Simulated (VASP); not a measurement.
Computed with PBEsol GGA, VASP's PBE PAW potentials (set 64) (plane waves; VASP).

VASP input:

**INCAR**
```
SYSTEM = NaBr
PREC = Accurate
ENCUT = 480
EDIFF = 1E-7
NELM = 100
ALGO = Normal
LREAL = .FALSE.
LASPH = .TRUE.
ISMEAR = 0
SIGMA = 0.05
GGA = PS
LMAXMIX = 4
LWAVE = .FALSE.
LCHARG = .FALSE.
ISIF = 3
IBRION = 2
NSW = 40
EDIFFG = -0.01
PSTRESS = 300
```

### KPOINTS
```
Automatic mesh
0
Gamma
8 8 8
0 0 0
```

File POSCAR:
```
NaBr
1
    0.0000000000     2.9600942629     2.9600942629
    2.9600942629     0.0000000000     2.9600942629
    2.9600942629     2.9600942629     0.0000000000
Na Br
1 1
Direct
  0.0000000000   0.0000000000   0.0000000000
  0.5000000000   0.5000000000   0.5000000000
```

POTCAR, in this order: Na_pv Br (PBE.64 set). Program: vasp_std.

**Question.** What will the output report for the number of irreducible k-points (NKPTS), number of bands (NBANDS), largest plane-wave count, number of space-group operations, FFT grid (NGX, NGY, NGZ)?

**Answer.** 
```
Quantity                                       Value
--------------------------------------  ------------
number of irreducible k-points (NKPTS)            29
number of bands (NBANDS)                          11
largest plane-wave count                        1254
number of space-group operations                  48
FFT grid (NGX, NGY, NGZ)                30 × 30 × 30
```

The compound is NaBr in the rock salt structure. This run relaxes it under an external pressure of 30 GPa. Symmetry was kept, so distortions that lower it aren't found.
